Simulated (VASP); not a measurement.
# GaAg2 (P6/mmm) in VASP: further runs, part 2 of 2

VASP 6.6.1. The steps go on from the part before.

**3. Relaxation of cell and atoms, PBE**

This run uses another cell than the first one, of 18.29 Å³/atom.

INCAR reads:

```
SYSTEM = GaAg2
PREC     = Accurate       ! precision mode
ENCUT    = 600            ! plane-wave cutoff, eV
EDIFF    = 1E-6           ! SCF threshold, eV
ISMEAR   = 0              ! smearing method
SIGMA    = 0.1            ! smearing width, eV
LREAL    = .False.        ! projectors in reciprocal space
LASPH    = .True.         ! aspherical terms in the spheres
NELM     = 100            ! most SCF steps
ALGO     = Normal         ! electronic algorithm
ISIF     = 3              ! what is computed and relaxed
LWAVE    = .False.        ! write WAVECAR
LCHARG   = .False.        ! write CHGCAR
GGA      = PE             ! functional
IBRION   = 2              ! ionic algorithm
NSW      = 100            ! ionic steps
EDIFFG   = -0.01          ! ionic threshold
```

KPOINTS reads:

```
Automatic mesh
0
Gamma
  12 12 16
  0 0 0
```

POSCAR reads:

```
GaAg2
1.0
    4.7879453443      0.0000000000      0.0000000000
   -2.3939726722      4.1464823001      0.0000000000
    0.0000000000      0.0000000000      2.7633199373
Ga Ag
1 2
Direct
    0.0000000000      0.0000000000      0.0000000000
    0.3333333333      0.6666666667      0.5000000000
    0.6666666667      0.3333333333      0.5000000000
```

Potentials or basis: VASP PAW PBE potentials, release 64 (Ga_d, Ag).

Command:

```bash
> cat potpaw_PBE.64/Ga_d/POTCAR potpaw_PBE.64/Ag/POTCAR > POTCAR
> mpirun -np 1 vasp_std > vasp.out
```

OUTCAR:

```text
SYSTEM = GaAg2
   PREC = Accurate
   ENCUT = 600
   EDIFF = 1E-6
   ISMEAR = 0
   LREAL = .False.
   LASPH = .True.
   NELM = 100
   ISIF = 3
   GGA = PE
   IBRION = 2
   NSW = 100
   EDIFFG = -0.01

 ion  position               nearest neighbor table
   1  0.000  0.000  0.000-   2 3.09   3 3.09   2 3.09   3 3.09   3 3.09   3 3.09   2 3.09   2 3.09
                             3 3.09   3 3.09   2 3.09   2 3.09
   2  0.333  0.667  0.500-   3 2.76   3 2.76   3 2.76   1 3.09   1 3.09   1 3.09   1 3.09   1 3.09
                             1 3.09
   3  0.667  0.333  0.500-   2 2.76   2 2.76   2 2.76   1 3.09   1 3.09   1 3.09   1 3.09   1 3.09
                             1 3.09

  LATTYP: Found a hexagonal cell.
 ALAT       =     4.7879453443
 C/A-ratio  =     0.5771410780

  Lattice vectors:

 A1 = (   4.7879453443,   0.0000000000,   0.0000000000)
 A2 = (  -2.3939726722,   4.1464823001,   0.0000000000)
 A3 = (   0.0000000000,   0.0000000000,   2.7633199373)

Analysis of symmetry for initial positions (statically):
=====================================================================
 Subroutine PRICEL returns:
 Original cell was already a primitive cell.

 Routine SETGRP: Setting up the symmetry group for a
 hexagonal supercell.

 Subroutine GETGRP returns: Found 24 space group operations
 (whereof 24 operations were pure point group operations)
 out of a pool of 24 trial point group operations.

The static configuration has the point symmetry D_6h.

Analysis of symmetry for dynamics (positions and initial velocities):
=====================================================================
 Subroutine PRICEL returns:
 Original cell was already a primitive cell.

 Routine SETGRP: Setting up the symmetry group for a
 hexagonal supercell.

 Subroutine GETGRP returns: Found 24 space group operations
 (whereof 24 operations were pure point group operations)
 out of a pool of 24 trial point group operations.

The dynamic configuration has the point symmetry D_6h.

 Subroutine INISYM returns: Found 24 space group operations
 (whereof 24 operations are pure point group operations),
 and found     1 'primitive' translations

----------------------------------------------------------------------------------------

                                     Primitive cell

  volume of cell :      54.8606

  direct lattice vectors                    reciprocal lattice vectors
     4.787945344  0.000000000  0.000000000     0.208857856  0.120584139  0.000000000
    -2.393972672  4.146482300  0.000000000     0.000000000  0.241168279  0.000000000
     0.000000000  0.000000000  2.763319937     0.000000000  0.000000000  0.361883540

  length of vectors
     4.787945344  4.787945344  2.763319937     0.241168279  0.241168279  0.361883540

  position of ions in fractional coordinates (direct lattice)
     0.000000000  0.000000000  0.000000000
     0.333333333  0.666666667  0.500000000
     0.666666667  0.333333333  0.500000000

  ion indices of the primitive-cell ions
   primitive index   ion index
                 1           1
                 2           2
                 3           3

----------------------------------------------------------------------------------------

[... 51 lines left out ...]
   k-points           NKPTS =    171   k-points in BZ     NKDIM =    171   number of bands    NBANDS=     21
   number of dos      NEDOS =    301   number of ions     NIONS =      3
   total plane-waves  NPLWV =  38400
   dimension x,y,z NGX =    40 NGY =   40 NGZ =   24
   dimension x,y,z NGXF=    80 NGYF=   80 NGZF=   48
   ions per type =               1   2
   NGX,Y,Z   is equivalent  to a cutoff of  13.89, 13.89, 14.44 a.u.
   NGXF,Y,Z  is equivalent  to a cutoff of  27.78, 27.78, 28.88 a.u.
 SYSTEM =  GaAg2
   PREC   = accura    normal or accurate (medium, high low for compatibility)
   ISTART =      0    job   : 0-new  1-cont  2-samecut
   ICHARG =      2    charge: 1-file 2-atom 10-const
   ISPIN  =      1    spin polarized calculation?
   LNONCOLLINEAR =      F non collinear calculations
   LSORBIT =      F    spin-orbit coupling
   LASPH  =      T    aspherical Exc in radial PAW
   ENCUT  =  600.0 eV  44.10 Ry    6.64 a.u.   9.56  9.56  5.52*2*pi/ulx,y,z
   NELM   =    100;   NELMIN=  2; NELMDL= -5     # of ELM steps
   EDIFF  = 0.1E-05   stopping-criterion for ELM
   LREAL  =      F    real-space projection
   EDIFFG = -.1E-01   stopping-criterion for IOM
   NSW    =    100    number of steps for IOM
   IBRION =      2    ionic relax: 0-MD 1-quasi-New 2-CG
   NFREE  =      1    steps in history (QN), initial steepest desc. (CG)
   ISIF   =      3    stress and relaxation
   ISYM   =      2    0-nonsym 1-usesym 2-fastsym
   POTIM  = 0.5000    time-step for ionic-motion
   TEBEG  =    0.0;   TEEND  =   0.0 temperature during run
   PSTRESS=    0.0 pullay stress
   NELECT =      35.0000    total number of electrons
   NUPDOWN=      -1.0000    fix difference up-down
   EMIN   =  10.00;   EMAX   =-10.00  energy-range for DOS
   EFERMI =   0.00;   METHOD = LEGACY
   ISMEAR =     0;   SIGMA  =   0.10  broadening in eV -4-tet -1-fermi 0-gaus
   EFERMI_NEDOS =   21; number of points for ismear=-14 and -15
   IALGO  =     38    algorithm
   IMIX   =      4    mixing-type and parameters
     AMIX     =   0.40;   BMIX     =  1.00
     AMIX_MAG =   1.60;   BMIX_MAG =  1.00
  volume/ion in A,a.u.               =      18.29       123.41
  Fermi-wavevector in a.u.,A,eV,Ry     =   1.409324  2.663236 27.023804  1.986194
  Thomas-Fermi vector in A             =   2.531391
   LORBIT       =      0    0 simple, 1 ext, 2 COOP (PROOUT), +10 PAW based schemes
   GGA     = PE    functional components
   LHFCALC =     F    Hartree Fock is set to
   AEXX    =    0.0000 exact exchange contribution
   IVDW    =     0    specifies the selected vdW correction
   LEPSILON=     F    determine dielectric tensor
   LRPA    =     F    only Hartree local field effects (RPA)
 conjugate gradient relaxation of ions
 non-spin polarized calculation
 Gauss-broadening in eV      SIGMA  =   0.10
  energy-cutoff  :      600.00
  volume of cell :       54.86
 maximum number of plane-waves:      1853
 NGX is ok and might be reduce to    40
   NGX = 19   NGY = 19   NGZ = 11

--------------------------------------- Ionic step        1  -------------------------------------------

 number of electron      34.9999992 magnetization

 Free energy of the ion-electron system (eV)
  ---------------------------------------------------
  ext. energy  EPLUGINS =         0.00000000
  ---------------------------------------------------
  free energy    TOTEN  =        -8.04635127 eV

  energy without entropy =       -8.04419748  energy(sigma->0) =       -8.04527438

------------------------ aborting loop because EDIFF is reached ----------------------------------------

  FORCE on cell =-STRESS in cart. coord.  units (eV):
  Direction    XX          YY          ZZ          XY          YZ          ZX
  --------------------------------------------------------------------------------------
  -------------------------------------------------------------------------------------
  Total       -0.1320332     -0.1320332      0.6663362      0.0000000     -0.0000000      0.0000000
  in kB       -3.8559696     -3.8559696     19.4600454      0.0000000     -0.0000000      0.0000000
  external PRESSURE =       3.9160354 kB  Pullay stress =       0.0000000 kB
[... 135 lines left out ...]
--------------------------------------- Ionic step        5  -------------------------------------------

 number of electron      34.9999996 magnetization

 Free energy of the ion-electron system (eV)
  ---------------------------------------------------
  ext. energy  EPLUGINS =         0.00000000
  ---------------------------------------------------
  free energy    TOTEN  =        -8.05044664 eV

  energy without entropy =       -8.04804574  energy(sigma->0) =       -8.04924619

 E-fermi :   7.1112     XC(G=0): -11.5671

 val. band max:        7.0888207778   @ k =   0.4167   0.0833   0.5000
 cond. band min:       7.1186079356   @ k =   0.2500   0.2500   0.3750
 fundamental gap:      0.0297871578
 Fermi energy:         7.1112199057

 k-point     1 :       0.0000    0.0000    0.0000
  band No.  band energies     occupation
      1      -7.9910      2.00000
      2      -7.8071      2.00000
      3      -7.8071      2.00000
      4      -7.7177      2.00000
      5      -7.7177      2.00000
      6      -2.1599      2.00000
[... 565 lines left out ...]
     20      12.3767      0.00000
     21      13.6352      0.00000

 [... further k-points ...]

------------------------ aborting loop because EDIFF is reached ----------------------------------------

  FORCE on cell =-STRESS in cart. coord.  units (eV):
  Direction    XX          YY          ZZ          XY          YZ          ZX
  --------------------------------------------------------------------------------------
  -------------------------------------------------------------------------------------
  Total       -0.0001898     -0.0001898     -0.0155350      0.0000000      0.0000000      0.0000000
  in kB       -0.0055185     -0.0055185     -0.4517551      0.0000000      0.0000000      0.0000000
  external PRESSURE =      -0.1542640 kB  Pullay stress =       0.0000000 kB
[... 18 lines left out ...]
  FREE ENERGIE OF THE ION-ELECTRON SYSTEM (eV)
  ---------------------------------------------------
  free  energy   TOTEN  =        -8.0504466418 eV

  energy  without entropy=       -8.0480457435  energy(sigma->0) =       -8.04924619

 reached required accuracy - stopping structural energy minimisation
```

Wall time 3.6 min (1 thread of Intel Xeon 6975P-C (Granite Rapids), shared host); peak memory 0.38 GiB.

What came out:

```yaml
Free_energy: -8.0504 eV
Relaxed_volume: 18.37 Å³/atom
Relaxed_cell: a = 4.771 Å, b = 4.771 Å, c = 2.795 Å, α = 90.00°, β = 90.00°, γ = 120.00°
Space_group_after_relaxing_to_0.1_Å: P6/mmm (No. 191)
Energy_gained_by_relaxing: 1.4 meV/atom
Ionic_steps: 5
Pressure_after_relaxing: 0.0 GPa
Band_gap_on_the_k_mesh: zero (an odd number of electrons rules out a gap without spin polarisation)
```

The path:
| step | energy change (eV) | largest force (eV/Å) | pressure (GPa) | volume (Å³) |
| --- | --- | --- | --- | --- |
| 1 | 0.0000 | 0.0000 | 0.39 | 54.86 |
| 2 | -0.0040 | 0.0000 | -0.14 | 55.21 |
| 3 | -0.0040 | 0.0000 | -0.16 | 55.24 |
| 4 | -0.0040 | 0.0000 | -0.17 | 55.24 |
| 5 | -0.0041 | 0.0000 | -0.02 | 55.10 |

Final structure:
```xyz
3
Lattice="4.7710 0.0000 0.0000 -2.3855 4.1318 0.0000 0.0000 0.0000 2.7949" Properties=species:S:1:pos:R:3 pbc="T T T"
Ga    0.0000    0.0000    0.0000
Ag    0.0000    2.7545    1.3975
Ag    2.3855    1.3773    1.3975
```

Levels at points of the mesh, in eV from the Fermi level:
| k point | band 14 | band 15 | band 16 | band 17 | band 18 | band 19 | band 20 | band 21 |
| --- | --- | --- | --- | --- | --- | --- | --- | --- |
| (0.00, 0.00, 0.00) | -4.12 | -3.53 | -3.53 | -0.48 | 1.63 | 1.63 | 2.41 | 2.41 |
| (0.50, 0.00, 0.00) | -3.79 | -3.67 | -3.45 | -3.29 | -1.83 | 0.66 | 7.55 | 8.38 |
| (0.00, 0.00, 0.50) | -4.45 | -4.42 | -2.76 | -1.35 | 4.16 | 4.35 | 4.35 | 4.78 |
| (0.50, 0.00, 0.50) | -3.62 | -3.18 | -1.61 | -1.37 | -0.17 | 1.81 | 3.68 | 3.97 |
